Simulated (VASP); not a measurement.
# RhSe2 (Fm-3m) in VASP: further runs

RhSe2 is run at these levels: PBE; tasks: single point.

All numbers are computed with VASP 6.6.1; they aren't measurements. Logs are shortened: lines on timing, memory, paths and dates and some standing lists are left out, and cuts for length are marked.

## (1) The cell of the first run

It takes space group Fm-3m (No. 225, cubic). The conventional cell has a = 6.184 Å, b = 6.184 Å, c = 6.184 Å, α = 90.00°, β = 90.00°, γ = 90.00°. Rh (site symmetry m-3m) has 8 Se at 2.68 Å within 3.5 Å. Se (site symmetry -43m) has 4 Rh at 2.68 Å and 6 Se at 3.09 Å within 3.5 Å.

## (2) Single point, PBE

INCAR reads:

```
PREC = Accurate ; ENCUT = 500
EDIFF = 1E-6 ; ISMEAR = -1
SIGMA = 0.05 ; LREAL = F
LASPH = T ; NELM = 120
ALGO = Normal ; ISIF = 2
LWAVE = F ; LCHARG = F
GGA = PE ; NBANDS = 20
GGA_COMPAT = F
```

KPOINTS reads:

```
Automatic mesh
0
Gamma
  8 8 8
```

POSCAR reads:

```
RhSe2
1.0
    0.0000000000      3.0918218600      3.0918218600
    3.0918218600      0.0000000000      3.0918218600
    3.0918218600      3.0918218600      0.0000000000
Rh Se
1 2
Direct
    0.0000000000      0.0000000000      0.0000000000
    0.2500000000      0.2500000000      0.2500000000
    0.7500000000      0.7500000000      0.7500000000
```

Potentials or basis: VASP PAW PBE potentials, release 64 (Rh_pv, Se).

The run is started by

```console
> cat potpaw_PBE.64/Rh_pv/POTCAR potpaw_PBE.64/Se/POTCAR > POTCAR
> mpirun -np 1 vasp_std > vasp.out
```

OUTCAR:

```text
PREC = Accurate
   ENCUT = 500
   EDIFF = 1E-6
   ISMEAR = -1
   LREAL = F
   LASPH = T
   NELM = 120
   ISIF = 2
   GGA = PE

 ion  position               nearest neighbor table
   1  0.000  0.000  0.000-   2 2.68   3 2.68   3 2.68   3 2.68   3 2.68   2 2.68   2 2.68   2 2.68

   2  0.250  0.250  0.250-   1 2.68   1 2.68   1 2.68   1 2.68
   3  0.750  0.750  0.750-   1 2.68   1 2.68   1 2.68   1 2.68

  LATTYP: Found a face centered cubic cell.
 ALAT       =     6.1836437200

  Lattice vectors:

 A1 = (   0.0000000000,   3.0918218600,   3.0918218600)
 A2 = (   3.0918218600,   0.0000000000,   3.0918218600)
 A3 = (   3.0918218600,   3.0918218600,   0.0000000000)

Analysis of symmetry for initial positions (statically):
=====================================================================
 Subroutine PRICEL returns:
 Original cell was already a primitive cell.

 Routine SETGRP: Setting up the symmetry group for a
 face centered cubic supercell.

 Subroutine GETGRP returns: Found 48 space group operations
 (whereof 48 operations were pure point group operations)
 out of a pool of 48 trial point group operations.

The static configuration has the point symmetry O_h .

Analysis of symmetry for dynamics (positions and initial velocities):
=====================================================================
 Subroutine PRICEL returns:
 Original cell was already a primitive cell.

 Routine SETGRP: Setting up the symmetry group for a
 face centered cubic supercell.

 Subroutine GETGRP returns: Found 48 space group operations
 (whereof 48 operations were pure point group operations)
 out of a pool of 48 trial point group operations.

The dynamic configuration has the point symmetry O_h .

 Subroutine INISYM returns: Found 48 space group operations
 (whereof 48 operations are pure point group operations),
 and found     1 'primitive' translations

----------------------------------------------------------------------------------------

                                     Primitive cell

  volume of cell :      59.1117

  direct lattice vectors                    reciprocal lattice vectors
     0.000000000  3.091821860  3.091821860    -0.161716950  0.161716950  0.161716950
     3.091821860  0.000000000  3.091821860     0.161716950 -0.161716950  0.161716950
[... 76 lines left out ...]
   NGXF,Y,Z  is equivalent  to a cutoff of  24.33, 24.33, 24.33 a.u.
 SYSTEM =  unknown system
   PREC   = accura    normal or accurate (medium, high low for compatibility)
   ISTART =      0    job   : 0-new  1-cont  2-samecut
   ICHARG =      2    charge: 1-file 2-atom 10-const
   ISPIN  =      1    spin polarized calculation?
   LNONCOLLINEAR =      F non collinear calculations
   LSORBIT =      F    spin-orbit coupling
   LASPH  =      T    aspherical Exc in radial PAW
   ENCUT  =  500.0 eV  36.75 Ry    6.06 a.u.   7.97  7.97  7.97*2*pi/ulx,y,z
   NELM   =    120;   NELMIN=  2; NELMDL= -5     # of ELM steps
   EDIFF  = 0.1E-05   stopping-criterion for ELM
   LREAL  =      F    real-space projection
   EDIFFG = 0.1E-04   stopping-criterion for IOM
   NSW    =      0    number of steps for IOM
   IBRION =     -1    ionic relax: 0-MD 1-quasi-New 2-CG
   NFREE  =      0    steps in history (QN), initial steepest desc. (CG)
   ISIF   =      2    stress and relaxation
   ISYM   =      2    0-nonsym 1-usesym 2-fastsym
   POTIM  = 0.5000    time-step for ionic-motion
   TEBEG  =    0.0;   TEEND  =   0.0 temperature during run
   PSTRESS=    0.0 pullay stress
   NELECT =      27.0000    total number of electrons
   NUPDOWN=      -1.0000    fix difference up-down
   EMIN   =  10.00;   EMAX   =-10.00  energy-range for DOS
   EFERMI =   0.00;   METHOD = LEGACY
   ISMEAR =    -1;   SIGMA  =   0.05  broadening in eV -4-tet -1-fermi 0-gaus
   EFERMI_NEDOS =   21; number of points for ismear=-14 and -15
   IALGO  =     38    algorithm
   IMIX   =      4    mixing-type and parameters
     AMIX     =   0.40;   BMIX     =  1.00
     AMIX_MAG =   1.60;   BMIX_MAG =  1.00
  volume/ion in A,a.u.               =      19.70       132.97
  Fermi-wavevector in a.u.,A,eV,Ry     =   1.260777  2.382523 21.627260  1.589559
  Thomas-Fermi vector in A             =   2.394270
   LORBIT       =      0    0 simple, 1 ext, 2 COOP (PROOUT), +10 PAW based schemes
   GGA     = PE    functional components
   LHFCALC =     F    Hartree Fock is set to
   AEXX    =    0.0000 exact exchange contribution
   IVDW    =     0    specifies the selected vdW correction
   LEPSILON=     F    determine dielectric tensor
   LRPA    =     F    only Hartree local field effects (RPA)
 non-spin polarized calculation
  energy-cutoff  :      500.00
  volume of cell :       59.11
 maximum number of plane-waves:      1524
   NGX = 15   NGY = 15   NGZ = 15

 number of electron      26.9999992 magnetization

 Free energy of the ion-electron system (eV)
  ---------------------------------------------------
  ext. energy  EPLUGINS =         0.00000000
  ---------------------------------------------------
  free energy    TOTEN  =       -14.89551855 eV

  energy without entropy =      -14.87993660  energy(sigma->0) =      -14.88772758

 E-fermi :   6.4935     XC(G=0): -10.8256

 val. band max:        6.4338557903   @ k =   0.5000   0.2500   0.1250
 cond. band min:       6.5289496867   @ k =  -0.3750   0.3750   0.1250
 fundamental gap:      0.0950938964
 Fermi energy:         6.4934693989

 k-point     1 :       0.0000    0.0000    0.0000
  band No.  band energies     occupation
      1     -39.9678      2.00000
      2     -39.9678      2.00000
      3     -39.9678      2.00000
      4      -9.0470      2.00000
      5      -5.0360      2.00000
      6       0.7148      2.00000
[... 541 lines left out ...]
     19      15.6532      0.00000
     20      15.7895      0.00000

 [... further k-points ...]
[... 5 lines left out ...]
  --------------------------------------------------------------------------------------
  -------------------------------------------------------------------------------------
  Total       -0.9716851     -0.9716851     -0.9716851     -0.0000000     -0.0000000      0.0000000
  in kB      -26.3367827    -26.3367827    -26.3367827     -0.0000000     -0.0000000      0.0000000
  external PRESSURE =     -26.3367827 kB  Pullay stress =       0.0000000 kB

 VOLUME and BASIS-vectors are now :
 -----------------------------------------------------------------------------
  energy-cutoff  :      500.00
  volume of cell :       59.11
      direct lattice vectors                 reciprocal lattice vectors
     0.000000000  3.091821860  3.091821860    -0.161716950  0.161716950  0.161716950
     3.091821860  0.000000000  3.091821860     0.161716950 -0.161716950  0.161716950
     3.091821860  3.091821860  0.000000000     0.161716950  0.161716950 -0.161716950

 POSITION                                       TOTAL-FORCE (eV/Angst)
 -----------------------------------------------------------------------------------
      0.00000      0.00000      0.00000        -0.000000     -0.000000     -0.000000
      1.54591      1.54591      1.54591         0.000000      0.000000      0.000000
      4.63773      4.63773      4.63773        -0.000000     -0.000000     -0.000000
 -----------------------------------------------------------------------------------
    total drift:                                0.000000     -0.000000      0.000000

  FREE ENERGIE OF THE ION-ELECTRON SYSTEM (eV)
  ---------------------------------------------------
  free  energy   TOTEN  =       -14.8955185529 eV

  energy  without entropy=      -14.8799365986  energy(sigma->0) =      -14.88772758
```

Wall time 22 s (1 thread of Intel Xeon 8481C, shared host); peak memory 0.19 GiB.

Results:

```
Free energy            : -14.8955 eV
Pressure               : -2.6 GPa
Band gap on the k mesh : zero (an odd number of electrons rules out a gap without spin polarisation)
```

Levels at points of the mesh, in eV from the Fermi level:
| k point | band 10 | band 11 | band 12 | band 13 | band 14 | band 15 | band 16 | band 17 |
| --- | --- | --- | --- | --- | --- | --- | --- | --- |
| (0.00, 0.00, 0.00) | -2.37 | -0.49 | -0.49 | -0.49 | 1.08 | 1.08 | 1.08 | 4.23 |
| (0.50, 0.00, 0.00) | -3.04 | -3.04 | -2.22 | -2.22 | -1.06 | 1.17 | 1.17 | 6.98 |
| (0.50, 0.50, 0.00) | -3.22 | -2.13 | -1.99 | -1.20 | 1.32 | 2.18 | 2.18 | 3.36 |

Caveat: an odd number of electrons without spin polarisation forces a metal; a magnetic or distorted state may lie lower.

## (3) Single point, PBE

This run uses another cell than the first one, of 18.92 Å³/atom.

INCAR reads:

```
  PREC = Accurate
  ENCUT = 500
  EDIFF = 1E-6
  ISMEAR = -1
  SIGMA = 0.05
  LREAL = F
  LASPH = T
  NELM = 120
  ALGO = Normal
  ISIF = 2
  LWAVE = F
  LCHARG = T
  GGA = PE
  LELF = T
  LVHAR = T
  NBANDS = 20
  GGA_COMPAT = F
```

KPOINTS reads:

```
regular mesh
0
Gamma
  8 8 8
```

POSCAR reads:

```
RhSe2
1.0
    0.0000000000      3.0500353611      3.0500353611
    3.0500353611      0.0000000000      3.0500353611
    3.0500353611      3.0500353611      0.0000000000
Rh Se
1 2
Direct
    0.0000000000      0.0000000000      0.0000000000
    0.2500000000      0.2500000000      0.2500000000
    0.7500000000      0.7500000000      0.7500000000
```

Potentials or basis: VASP PAW PBE potentials, release 64 (Rh_pv, Se).

The run is started by

```console
> cat potpaw_PBE.64/Rh_pv/POTCAR potpaw_PBE.64/Se/POTCAR > POTCAR
> mpirun -np 1 vasp_std > vasp.out
```

Run time: 26 s. Hardware: 1 thread of Intel Xeon 8481C, shared host; peak memory 0.19 GiB.

The run converged. Its results:

| Item | Value |
| --- | --- |
| Free energy | -14.9007 eV |
| Pressure | 2.1 GPa |
| Band gap on the k mesh | zero (an odd number of electrons rules out a gap without spin polarisation) |

Levels at points of the mesh, in eV from the Fermi level:
| k point | band 11 | band 12 | band 13 | band 14 | band 15 | band 16 |
| --- | --- | --- | --- | --- | --- | --- |
| (0.00, 0.00, 0.00) | -0.52 | -0.52 | -0.52 | 1.13 | 1.13 | 1.13 |
| (0.50, 0.00, 0.00) | -3.20 | -2.41 | -2.41 | -1.07 | 1.22 | 1.22 |
| (0.50, 0.50, 0.00) | -2.32 | -2.17 | -1.24 | 1.40 | 2.30 | 2.30 |

Caveat: an odd number of electrons without spin polarisation forces a metal; a magnetic or distorted state may lie lower.

## (4) Single point, PBE

This run uses another cell than the first one, of 19.31 Å³/atom.

INCAR reads:

```
PREC = Accurate ; ENCUT = 500
EDIFF = 1E-6 ; ISMEAR = -1
SIGMA = 0.05 ; LREAL = False
LASPH = True ; NELM = 120
ALGO = Normal ; ISIF = 2
LWAVE = False ; LCHARG = True
GGA = PE ; LELF = True
LVHAR = True ; NBANDS = 20
GGA_COMPAT = False
```

KPOINTS reads:

```
Automatic mesh
0
Gamma
  8 8 8
```

POSCAR reads:

```
RhSe2
1.0
    0.0000000000      3.0710707525      3.0710707525
    3.0710707525      0.0000000000      3.0710707525
    3.0710707525      3.0710707525      0.0000000000
Rh Se
1 2
Direct
    0.0000000000      0.0000000000      0.0000000000
    0.2500000000      0.2500000000      0.2500000000
    0.7500000000      0.7500000000      0.7500000000
```

The run is started by

```console
> cat potpaw_PBE.64/Rh_pv/POTCAR potpaw_PBE.64/Se/POTCAR > POTCAR
> mpirun -np 1 vasp_std > vasp.out
```

It took 31 s on 1 thread of Intel Xeon 8481C, shared host; peak memory 0.19 GiB.

The run converged. Its results:

```yaml
Free_energy: -14.9069 eV
Pressure: -0.4 GPa
Band_gap_on_the_k_mesh: zero (an odd number of electrons rules out a gap without spin polarisation)
```

Levels at points of the mesh, in eV from the Fermi level:
| k point | band 10 | band 11 | band 12 | band 13 | band 14 | band 15 | band 16 | band 17 |
| --- | --- | --- | --- | --- | --- | --- | --- | --- |
| (0.00, 0.00, 0.00) | -2.48 | -0.51 | -0.51 | -0.51 | 1.10 | 1.10 | 1.10 | 4.17 |
| (0.50, 0.00, 0.00) | -3.13 | -3.13 | -2.31 | -2.31 | -1.06 | 1.20 | 1.20 | 6.96 |
| (0.50, 0.50, 0.00) | -3.33 | -2.22 | -2.08 | -1.22 | 1.36 | 2.24 | 2.24 | 3.33 |

Caveat: an odd number of electrons without spin polarisation forces a metal; a magnetic or distorted state may lie lower.

## (5) Single point, PBE

This run uses another cell than the first one, of 18.52 Å³/atom.

INCAR reads:

```
ALGO = Normal
EDIFF = 1E-6
ENCUT = 500
GGA = PE
GGA_COMPAT = False
ISIF = 2
ISMEAR = -1
LASPH = True
LCHARG = False
LREAL = False
LWAVE = False
NBANDS = 20
NELM = 120
PREC = Accurate
SIGMA = 0.05
```

KPOINTS reads:

```
k-points
0
Gamma
  8 8 8
```

POSCAR reads:

```
RhSe2
1.0
    0.0000000000      3.0287057447      3.0287057447
    3.0287057447      0.0000000000      3.0287057447
    3.0287057447      3.0287057447      0.0000000000
Rh Se
1 2
Direct
    0.0000000000      0.0000000000      0.0000000000
    0.2500000000      0.2500000000      0.2500000000
    0.7500000000      0.7500000000      0.7500000000
```

The run is started by

```console
> cat potpaw_PBE.64/Rh_pv/POTCAR potpaw_PBE.64/Se/POTCAR > POTCAR
> mpirun -np 1 vasp_std > vasp.out
```

Run time: 18 s. Hardware: 1 thread of Intel Xeon 8481C, shared host; peak memory 0.19 GiB.

It converged, with:

| Item | Value |
| --- | --- |
| Free energy | -14.8748 eV |
| Pressure | 5.0 GPa |
| Band gap on the k mesh | zero (an odd number of electrons rules out a gap without spin polarisation) |

Levels at points of the mesh, in eV from the Fermi level:
```tsv
k point	band 10	band 11	band 12	band 13	band 14	band 15	band 16	band 17
(0.00, 0.00, 0.00)	-2.70	-0.54	-0.54	-0.54	1.15	1.15	1.15	4.03
(0.50, 0.00, 0.00)	-3.32	-3.27	-2.52	-2.52	-1.08	1.24	1.24	6.90
(0.50, 0.50, 0.00)	-3.56	-2.42	-2.26	-1.26	1.44	2.36	2.36	3.27
```

Caveat: the cell stands under pressure; an odd number of electrons without spin polarisation forces a metal; a magnetic or distorted state may lie lower.

## (6) Summary

| cell | gap on the mesh (eV) | pressure (GPa) |
| --- | --- | --- |
| a = 4.372 Å, angles 60.0°, 3 atoms | none | -2.6 |
| a = 4.313 Å, angles 60.0°, 3 atoms | none | 2.1 |
| a = 4.343 Å, angles 60.0°, 3 atoms | none | -0.4 |
| a = 4.283 Å, angles 60.0°, 3 atoms | none | 5.0 |

Alike in all rows: task single point; level PBE; potentials or basis VASP PAW PBE potentials, release 64 (Rh_pv, Se); no spin polarisation; k mesh 8 × 8 × 8; cutoff (eV) 500; smearing fermi-dirac 0.05 eV.

Caveats: an odd number of electrons without spin polarisation forces a metal; a magnetic or distorted state may lie lower; the cell stands under pressure (at least some runs).

Total energies depend on the potentials used, so only differences within one code and one set of settings carry meaning.

The gap in the log of VASP goes by the Fermi energy; the results here count the filled bands.